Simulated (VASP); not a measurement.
Output of a VASP run:

File OSZICAR:
```
       N       E                     dE             d eps       ncg     rms          rms(c)
DAV:   1     0.285947287846E+03    0.28595E+03   -0.16473E+04   968   0.124E+03
DAV:   2     0.114227929500E+01   -0.28481E+03   -0.27911E+03  1200   0.372E+02
DAV:   3    -0.220881847173E+02   -0.23230E+02   -0.23171E+02  1280   0.935E+01
DAV:   4    -0.228977751909E+02   -0.80959E+00   -0.80691E+00  1432   0.171E+01
DAV:   5    -0.229420926492E+02   -0.44317E-01   -0.44311E-01  1352   0.273E+00    0.119E+01
DAV:   6    -0.175454944584E+02    0.53966E+01   -0.25504E+01  1112   0.206E+01    0.847E+00
DAV:   7    -0.174001809838E+02    0.14531E+00   -0.29925E+00  1232   0.738E+00    0.842E+00
DAV:   8    -0.172380970946E+02    0.16208E+00   -0.66481E-01  1088   0.400E+00    0.254E+00
DAV:   9    -0.171724361827E+02    0.65661E-01   -0.28964E-01  1160   0.287E+00    0.682E-01
DAV:  10    -0.171746576841E+02   -0.22215E-02   -0.35728E-02  1184   0.889E-01    0.410E-01
DAV:  11    -0.171778421599E+02   -0.31845E-02   -0.17027E-02  1200   0.548E-01    0.296E-01
DAV:  12    -0.171772154557E+02    0.62670E-03   -0.65420E-03  1120   0.430E-01    0.103E-01
DAV:  13    -0.171771580488E+02    0.57407E-04   -0.18838E-03  1200   0.152E-01    0.402E-02
DAV:  14    -0.171771664930E+02   -0.84442E-05   -0.20694E-04  1160   0.685E-02    0.229E-02
DAV:  15    -0.171771832163E+02   -0.16723E-04   -0.22068E-05  1192   0.257E-02    0.347E-03
DAV:  16    -0.171771842520E+02   -0.10357E-05   -0.14401E-06   856   0.682E-03    0.214E-03
DAV:  17    -0.171771843132E+02   -0.61126E-07   -0.49748E-07   704   0.384E-03
   1 F= -.17177184E+02 E0= -.17177184E+02  d E =-.175912E-17  mag=     0.0000    -0.0000    -0.0000
```

**OUTCAR**
```
------------------------ aborting loop because EDIFF is reached ----------------------------------------
  FORCE on cell =-STRESS in cart. coord.  units (eV):
  Direction    XX          YY          ZZ          XY          YZ          ZX
  --------------------------------------------------------------------------------------
  Total        0.6403606      0.6403606      0.6403606     -0.0000000     -0.0000000      0.0000000
  in kB        7.8852945      7.8852945      7.8852945     -0.0000000     -0.0000000      0.0000000
  external PRESSURE =       7.8852945 kB  Pullay stress =       0.0000000 kB
  volume of cell :      130.11
      direct lattice vectors                 reciprocal lattice vectors
     5.067251000  0.000000000  0.000000000     0.197345661  0.000000000  0.000000000
     0.000000000  5.067251000  0.000000000     0.000000000  0.197345661  0.000000000
     0.000000000  0.000000000  5.067251000     0.000000000  0.000000000  0.197345661
 POSITION                                       TOTAL-FORCE (eV/Angst)
 -----------------------------------------------------------------------------------
      0.00000      0.00000      2.53363         0.000000      0.000000      0.000000
      2.53363      0.00000      0.00000         0.000000      0.000000      0.000000
      0.00000      2.53363      0.00000         0.000000      0.000000      0.000000
      2.53363      2.53363      2.53363         0.000000      0.000000      0.000000
      0.00000      0.00000      0.00000         0.000000      0.000000      0.000000
 -----------------------------------------------------------------------------------
    total drift:                                0.000000     -0.000000     -0.000000
  FREE ENERGIE OF THE ION-ELECTRON SYSTEM (eV)
  ---------------------------------------------------
  free  energy   TOTEN  =       -17.1771843132 eV

  energy  without entropy=      -17.1771843132  energy(sigma->0) =      -17.17718431

 total charge

# of ion       s       p       d       tot
------------------------------------------
    1        1.967   5.572   0.056   7.594
    2        1.967   5.572   0.056   7.594
    3        1.967   5.572   0.056   7.594
    4        1.592   3.264   0.001   4.857
    5        1.577   3.388   0.000   4.965
--------------------------------------------------
tot          9.068  23.368   0.168  32.604

 magnetization (x)

# of ion       s       p       d       tot
------------------------------------------
    1        0.000  -0.000   0.000  -0.000
    2        0.000  -0.000   0.000  -0.000
    3        0.000   0.000  -0.000   0.000
    4        0.000   0.000  -0.000   0.000
    5       -0.000  -0.000   0.000  -0.000
--------------------------------------------------
tot          0.000  -0.000  -0.000  -0.000

 magnetization (y)

# of ion       s       p       d       tot
------------------------------------------
    1       -0.000   0.000  -0.000  -0.000
    2        0.000  -0.000   0.000   0.000
    3        0.000  -0.000   0.000  -0.000
    4       -0.000   0.000   0.000   0.000
    5        0.000  -0.000   0.000  -0.000
--------------------------------------------------
tot         -0.000   0.000   0.000   0.000

 magnetization (z)

# of ion       s       p       d       tot
------------------------------------------
    1        0.000   0.000   0.000   0.000
    2       -0.000  -0.000   0.000  -0.000
    3        0.000  -0.000   0.000  -0.000
...
```
(Selected blocks of OUTCAR.)

POSCAR:
```
K3BrO
1
    5.0672510000     0.0000000000     0.0000000000
    0.0000000000     5.0672510000     0.0000000000
    0.0000000000     0.0000000000     5.0672510000
K Br O
3 1 1
Direct
  0.0000000000   0.0000000000   0.5000000000
  0.5000000000   0.0000000000   0.0000000000
  0.0000000000   0.5000000000   0.0000000000
  0.5000000000   0.5000000000   0.5000000000
  0.0000000000   0.0000000000   0.0000000000
```

Reconstruct the remaining input files.

One answer among several that fit: the input of the run itself, PBEsol GGA with spin-orbit coupling, plane waves, VASP's PBE PAW potentials (set 64).

**INCAR**
```
SYSTEM = K3BrO
PREC = Accurate
ENCUT = 400
EDIFF = 1E-6
NELM = 100
ALGO = Normal
LREAL = .FALSE.
LASPH = .TRUE.
ISMEAR = 0
SIGMA = 0.01
GGA = PS
LMAXMIX = 4
LWAVE = .FALSE.
LCHARG = .FALSE.
ISIF = 2
LSORBIT = .TRUE.
LNONCOLLINEAR = .TRUE.
MAGMOM = 0.0 0.0 0.0 0.0 0.0 0.0 0.0 0.0 0.0 0.0 0.0 0.0 0.0 0.0 0.0
GGA_COMPAT = .FALSE.
LORBIT = 11
```

KPOINTS:
```
Automatic mesh
0
Gamma
4 4 4
0 0 0
```

POTCAR, in this order: K_sv Br O (PBE.64 set). Program: vasp_ncl.

At this cut-off the stress carries a Pulay error, which pulls relaxed volumes low.

The structure comes from a computed database's K3BrO entry (Pm-3m); how it stands against other phases isn't given here. The cell was not relaxed at this level. The run is one of a series of settings (GGA_COMPAT = .FALSE., LNONCOLLINEAR = .TRUE., LSORBIT = .TRUE., MAGMOM = 0.0 0.0 0.0 0.0 0.0 0.0 0.0 0.0 0.0 0.0 0.0 0.0 0.0 0.0 0.0, program vasp_ncl against the base run), some of them coarse on purpose.
